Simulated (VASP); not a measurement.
Data:

```xyz
3
Lattice="0.0000 2.7339 2.7339 2.7339 0.0000 2.7339 2.7339 2.7339 0.0000" Properties=species:S:1:pos:R:3 pbc="T T T"
Ce     0.0000     0.0000     0.0000
O      1.3670     1.3670     1.3670
O      4.1009     4.1009     4.1009
```

All values below come from PW91 GGA, VASP's PBE PAW potentials (set 64) (plane waves; VASP). Numerical set-up: 520 eV cut-off, 8×8×8 Γ-centred mesh, tetrahedra with Blöchl corrections, potentials Ce O.

Question: Tabulate the total density of states (states/eV per cell) against energy from -9.97 to 1.43 eV (zero at the valence-band maximum or, without a gap, the Fermi level).

Answer: 
(E (eV), DOS (states/eV)): (-9.97, 0.00); (-9.42, 0.00); (-8.77, 0.00); (-8.13, 0.00); (-7.58, 0.00); (-7.03, 0.00); (-6.39, 0.00); (-5.74, 0.00); (-5.19, 0.00); (-4.64, 0.00); (-4.00, 0.00); (-3.35, 1.22); (-2.80, 4.92); (-2.25, 2.71); (-1.61, 2.74); (-0.96, 4.18); (-0.41, 4.30); (0.14, 0.00); (0.78, 0.00); (1.43, 0.00)
Within 2 eV below the valence-band maximum the largest weight inside VASP's projection spheres is O p.

The compound is CeO2 in the fluorite structure. It was relaxed first. The table stops below the conduction band, since the run had too few empty bands to hold the whole Ce 4f band. The run is not spin-polarised, so no magnetic state was tried.
